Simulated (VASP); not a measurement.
```
CELL_PARAMETERS angstrom
      7.89216     0.00000     0.00000
      0.00000     7.89216     0.00000
      0.00000     0.00000    11.83823
ATOMIC_POSITIONS crystal
  Sr 0.00245 0.00927 0.00011
  Sr 0.00517 0.01223 0.34150
  Sr 0.00132 0.00820 0.65601
  Sr 0.00226 0.49191 0.00017
  Sr 0.00757 0.49034 0.34286
  Sr 0.00361 0.49425 0.65461
  Sr 0.49785 0.00959 0.00008
  Sr 0.49425 0.01072 0.34052
  Sr 0.49821 0.00722 0.65696
  Sr 0.49806 0.49158 0.00012
  Sr 0.49167 0.49112 0.34239
  Sr 0.49544 0.49483 0.65498
  Ti 0.25374 0.26278 0.16259
  Ti 0.25282 0.26234 0.82318
  Ti 0.25151 0.76098 0.16398
  Ti 0.25101 0.75874 0.49699
  Ti 0.25135 0.76225 0.82946
  Ti 0.75233 0.25535 0.16304
  Ti 0.75577 0.25131 0.49353
  Ti 0.75292 0.25511 0.82765
  Ti 0.75186 0.75394 0.16738
  Ti 0.75028 0.75122 0.49664
  Ti 0.75192 0.75419 0.83034
  O  0.24859 0.99218 0.17097
  O  0.99562 0.24666 0.16654
  O  0.24932 0.24632 0.00504
  O  0.25813 0.99970 0.50498
  O  0.00251 0.25766 0.50099
  O  0.25281 0.25127 0.33673
  O  0.24882 0.99643 0.83535
  O  0.99888 0.24679 0.84088
  O  0.25079 0.24902 0.66296
  O  0.24874 0.49812 0.17145
  O  0.00100 0.74632 0.16529
  O  0.24985 0.74528 0.99972
  O  0.24210 0.47640 0.50335
  O  0.99762 0.74945 0.50176
  O  0.24986 0.74667 0.33931
  O  0.24897 0.49351 0.83352
  O  0.00196 0.74608 0.83374
  O  0.24994 0.74814 0.66527
  O  0.74861 0.99737 0.16504
  O  0.50041 0.24675 0.16619
  O  0.74837 0.24942 0.00168
  O  0.74766 0.00246 0.50209
  O  0.50050 0.24093 0.49899
  O  0.74657 0.24926 0.33396
  O  0.74838 0.99902 0.83663
  O  0.49743 0.24684 0.83906
  O  0.74954 0.24940 0.67000
  O  0.74860 0.49852 0.16484
  O  0.49725 0.74631 0.16532
  O  0.74985 0.75002 0.00009
  O  0.74778 0.49944 0.50208
  O  0.49950 0.75002 0.50162
  O  0.74976 0.75030 0.33462
  O  0.74839 0.49682 0.83689
  O  0.49633 0.74608 0.83387
  O  0.74955 0.75012 0.66774
  Fe 0.24633 0.25900 0.49559
```
Cell charge -1.
Starting moments (μB, in the order of the record's atoms Sr Sr Sr Sr Sr Sr Sr Sr Sr Sr Sr Sr Ti Ti Ti Ti Ti Ti Ti Ti Ti Ti Ti O O O O O O O O O O O O O O O O O O O O O O O O O O O O O O O O O O O O Fe): 0.0 0.0 0.0 0.0 0.0 0.0 0.0 0.0 0.0 0.0 0.0 0.0 0.0 0.0 0.0 0.0 0.0 0.0 0.0 0.0 0.0 0.0 0.0 0.0 0.0 0.0 0.0 0.0 0.0 0.0 0.0 0.0 0.0 0.0 0.0 0.0 0.0 0.0 0.0 0.0 0.0 0.0 0.0 0.0 0.0 0.0 0.0 0.0 0.0 0.0 0.0 0.0 0.0 0.0 0.0 0.0 0.0 0.0 0.0 3.0.

Level of theory: PBE GGA, VASP's PBE PAW potentials (set 64) (plane waves; VASP). Numerical set-up: PREC = Normal, LREAL = Auto, ISYM = 0, NELECT = 389.0, EDIFF = 1E-5, 400 eV cut-off, 1×1×1 Γ-centred mesh, Gaussian smearing of 0.050 eV, potentials Sr_sv Ti O Fe.

The cell is charged, with a uniform compensating background. The supercell is sampled at Γ alone, which is coarse: total energies, pressure and levels can be off, energies of defects by several tenths of an eV. Only iron was given a starting moment, and other spin states were not tried in this run.

Problem. The ions are relaxed. Predict the relaxed structure.

Solution. 
```
CELL_PARAMETERS angstrom
      7.89216     0.00000     0.00000
      0.00000     7.89216     0.00000
      0.00000     0.00000    11.83823
ATOMIC_POSITIONS crystal
  Sr 0.00673 0.01014 0.99271
  Sr 0.00743 0.01509 0.33029
  Sr 0.00482 0.01156 0.65332
  Sr 0.00685 0.50809 0.99299
  Sr 0.01050 0.49898 0.33246
  Sr 0.00758 0.50649 0.65289
  Sr 0.50791 0.00979 0.99314
  Sr 0.49992 0.01549 0.32967
  Sr 0.50601 0.01254 0.65325
  Sr 0.50685 0.50782 0.99350
  Sr 0.49685 0.49846 0.33118
  Sr 0.50289 0.50591 0.65260
  Ti 0.25861 0.26080 0.15911
  Ti 0.25971 0.26192 0.82032
  Ti 0.25977 0.76093 0.15766
  Ti 0.25623 0.75980 0.48944
  Ti 0.26011 0.76276 0.82288
  Ti 0.75903 0.26232 0.15792
  Ti 0.75140 0.26054 0.48881
  Ti 0.76008 0.26242 0.82319
  Ti 0.76061 0.76090 0.15851
  Ti 0.75562 0.75877 0.48835
  Ti 0.76038 0.76201 0.82318
  O  0.23899 0.99394 0.17742
  O  0.99591 0.23142 0.16974
  O  0.24715 0.24909 0.00391
  O  0.24846 0.00138 0.50666
  O  0.99911 0.24998 0.49888
  O  0.25070 0.24730 0.34066
  O  0.24059 0.99594 0.84257
  O  0.99731 0.23473 0.83711
  O  0.25002 0.24779 0.66476
  O  0.23935 0.49369 0.17781
  O  0.99511 0.73122 0.17417
  O  0.24407 0.74580 0.00362
  O  0.24886 0.49296 0.50669
  O  0.99805 0.74760 0.50921
  O  0.24575 0.74656 0.33655
  O  0.24038 0.49403 0.84094
  O  0.99593 0.73548 0.84086
  O  0.24556 0.74765 0.66954
  O  0.73823 0.99313 0.17667
  O  0.49583 0.23101 0.16882
  O  0.74785 0.24659 0.00245
  O  0.74915 0.99868 0.50955
  O  0.49984 0.24976 0.49948
  O  0.74828 0.24761 0.33311
  O  0.74077 0.99516 0.84363
  O  0.49587 0.23432 0.83731
  O  0.74887 0.24725 0.66913
  O  0.73683 0.49377 0.17574
  O  0.49343 0.73213 0.17357
  O  0.74475 0.74569 0.00434
  O  0.74886 0.50159 0.51087
  O  0.49886 0.74800 0.50958
  O  0.74455 0.74555 0.33600
  O  0.74021 0.49487 0.84313
  O  0.49464 0.73557 0.84110
  O  0.74553 0.74890 0.67068
  Fe 0.25018 0.25383 0.49560
```
Cell charge -1. The cell ends in a low-spin state, whereas Fe³⁺ on the Ti site of SrTiO3 is known to be high spin (five unpaired electrons), so the structure and energy here belong to the low-spin state. The total moment is -1.00 μB, on the first 30 sites (iron, the last site, is not among them) 0.00 0.00 0.00 0.00 0.00 0.00 0.00 0.00 0.00 0.00 0.00 0.00 0.01 0.01 0.00 0.03 0.00 0.01 0.05 0.01 0.00 0.02 0.00 0.00 0.00 0.00 -0.02 0.01 -0.07 0.00 μB.

Problem. How much energy does the relaxation gain?

Solution. The energy (σ→0) changes by -43.0 meV/atom, in 28 ionic steps. This counts from the displaced starting positions and includes the distortion of the host, so it is not the relaxation energy of the defect alone.

The cell is a supercell with a defect, built from SrTiO3 (cubic perovskite, the ideal cubic form; the compound is cubic at room temperature and distorts only at low temperature): Fe_Ti, charge -1.
